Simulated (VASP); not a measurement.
Calculation: PBE GGA, VASP's PBE PAW potentials (set 64) (plane waves; VASP).

VASP ran on this input.

INCAR:
```
SYSTEM = HgSe
PREC = Accurate
ENCUT = 520
EDIFF = 1E-7
NELM = 100
ALGO = Normal
LREAL = .FALSE.
LASPH = .TRUE.
ISMEAR = 1
SIGMA = 0.1
GGA = PE
LMAXMIX = 6
LWAVE = .FALSE.
LCHARG = .FALSE.
ISIF = 2
```

**KPOINTS**
```
Regular mesh
0
G
  10 10 10
0 0 0
```

POSCAR:
```
HgSe
3.0707220
  0.0000000000   1.0000000005   1.0000000005
  1.0000000005   0.0000000000   1.0000000005
  1.0000000005   1.0000000005   0.0000000000
Hg Se
1 1
direct
  0.0000000000   0.0000000000   0.0000000000
  0.2500000000   0.2500000000   0.2500000000
```

POTCAR, in this order: Hg Se (PBE.64 set). Program: vasp_std.

Unless said otherwise, spin-orbit coupling is left out, though it shifts the bands of the heavy elements here.

Problem. What does the run give for the energy per atom (σ→0), pressure, band gap (on the k-mesh)?

Solution. 
The energy per atom (σ→0) is -2.027 eV/atom, the band gap (on the k-mesh) is none (metal, semimetal or under 0.01 eV) and the pressure is 3.08 GPa.

**OSZICAR**
```
...
DAV:   8    -0.405485415034E+01    0.78383E-03   -0.16777E-02  1272   0.188E+00    0.223E-01
DAV:   9    -0.405467606523E+01    0.17809E-03   -0.22542E-03  1417   0.760E-01    0.896E-02
DAV:  10    -0.405467643615E+01   -0.37092E-06   -0.20539E-04  1277   0.214E-01    0.326E-02
DAV:  11    -0.405469265717E+01   -0.16221E-04   -0.52949E-05  1272   0.846E-02    0.146E-02
DAV:  12    -0.405469054257E+01    0.21146E-05   -0.12917E-05  1417   0.568E-02    0.530E-03
DAV:  13    -0.405469083739E+01   -0.29482E-06   -0.16010E-06  1247   0.839E-03    0.273E-03
DAV:  14    -0.405469075353E+01    0.83865E-07   -0.16311E-07  1086   0.479E-03
   1 F= -.40546908E+01 E0= -.40547586E+01  d E =0.203540E-03
```

The compound is HgSe in the zinc blende structure. This cell is one point of a volume scan, at 0.94 of the reference volume.
